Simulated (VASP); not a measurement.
Input:

```
SnO2
1.0
    4.79135     0.00000     0.00000
    0.00000     4.86999     0.00000
    0.00000     0.00000     3.24317
Sn O
2 4
Direct
  0.50000   0.50000   0.50000
  0.00000   0.00000   0.00000
  0.29185   0.32104   0.00000
  0.70815   0.67896   0.00000
  0.79185   0.17896   0.50000
  0.20815   0.82104   0.50000
```

Computed with PBEsol GGA, VASP's PBE PAW potentials (set 64) (plane waves; VASP 6.6.1). Run with 400 eV cut-off, 5×5×7 Γ-centred mesh, Gaussian smearing of 0.010 eV, potentials Sn_d O.

At this cut-off the stress carries a Pulay error, which pulls relaxed volumes low. Energy and stress use the plane-wave basis of the starting cell.

Problem. The ions, cell shape and volume are relaxed. Which structure does the run end with?

Solution. 
```
SnO2
1.0
    4.72040     0.00000     0.00000
    0.00000     4.75023     0.00000
    0.00000     0.00000     3.20459
Sn O
2 4
Direct
  0.50000   0.50000   0.50000
  0.00000   0.00000   0.00000
  0.30530   0.30654   0.00000
  0.69470   0.69346   0.00000
  0.80530   0.19346   0.50000
  0.19470   0.80654   0.50000
```
The cell is still slightly orthorhombic (Pnnm), as a and b differ. Only at a loose tolerance of 0.03 Å does it count as rutile, P4_2/mnm (136).

Problem. How do energy and volume change from the first to the last step?

Solution. The energy (σ→0) changes by -25.8 meV/atom and the volume by -5.0 %, in 19 ionic steps.

The structure comes from a computed database's SnO2 entry (Pnnm); how it stands against other phases isn't given here. This run relaxes it. It ends close to the tetragonal rutile structure (P4_2/mnm) without quite reaching it. Symmetry was kept, so distortions that lower it aren't found. The run is one of a series of settings (EDIFFG = -0.01, IBRION = 2, ISIF = 3, NSW = 50 against the base run), some of them coarse on purpose.
